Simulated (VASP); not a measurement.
VASP input:

POSCAR:
```
HfSe2
1
    1.8750000000    -3.2475950000     0.0000000000
    1.8750000000     3.2475950000     0.0000000000
    0.0000000000     0.0000000000     6.1600000000
Hf Se
1 2
Direct
  0.0000000000   0.0000000000   0.0000000000
  0.3333330000   0.6666670000   0.2550000000
  0.6666670000   0.3333330000   0.7450000000
```

KPOINTS:
```
Automatic mesh
0
Gamma
7 7 4
0 0 0
```

INCAR:
```
# general
SYSTEM =HfSe2
PREC   =Accurate
ENCUT  =400
LREAL  =.FALSE.
LASPH  =.TRUE.

# electronic loop
EDIFF  =1E-6
NELM   =100
ALGO   =Normal
LMAXMIX=6

# smearing
ISMEAR =0
SIGMA  =0.05

# functional
GGA    =PS

# ions
IBRION =2
NSW    =60
ISIF   =3
EDIFFG =-0.01

# output
LWAVE  =.FALSE.
LCHARG =.FALSE.
```

POTCAR, in this order: Hf_pv Se (PBE.64 set). Program: vasp_std.

Q: Write an equivalent input for Quantum ESPRESSO's pw.x.

A: One equivalent input (not run):
```
&CONTROL
  calculation = 'vc-relax'
  pseudo_dir = './pseudo'
  outdir = './out'
  tprnfor = .true.
  tstress = .true.
  nstep = 60
  forc_conv_thr = 0.00039
/
&SYSTEM
  ibrav = 0
  nat = 3
  ntyp = 2
  ecutwfc = 86
  occupations = 'smearing'
  smearing = 'gaussian'
  degauss = 0.003675
  input_dft = 'pbesol'
/
&ELECTRONS
  conv_thr = 7.3e-08
  electron_maxstep = 100
/
&IONS
/
&CELL
/
ATOMIC_SPECIES
  Hf 178.490 Hf.upf
  Se 78.971 Se.upf
CELL_PARAMETERS angstrom
     1.8750000   -3.2475950    0.0000000
     1.8750000    3.2475950    0.0000000
     0.0000000    0.0000000    6.1600000
ATOMIC_POSITIONS crystal
  Hf   0.0000000  0.0000000  0.0000000
  Se   0.3333330  0.6666670  0.2550000
  Se   0.6666670  0.3333330  0.7450000
K_POINTS automatic
  7 7 4 0 0 0
```
What does not carry over: the potentials are each code's own (VASP's PAW set, PseudoDojo norm-conserving files in pw.x), so ENCUT and ecutwfc are chosen apart and not converted; conv_thr bounds pw.x's estimated SCF error, while EDIFF bounds the energy change between steps; forc_conv_thr acts on force components and is met together with etot_conv_thr.

The compound is HfSe2 in the 1T layered structure. This run relaxes it. Symmetry was kept, so distortions that lower it aren't found.
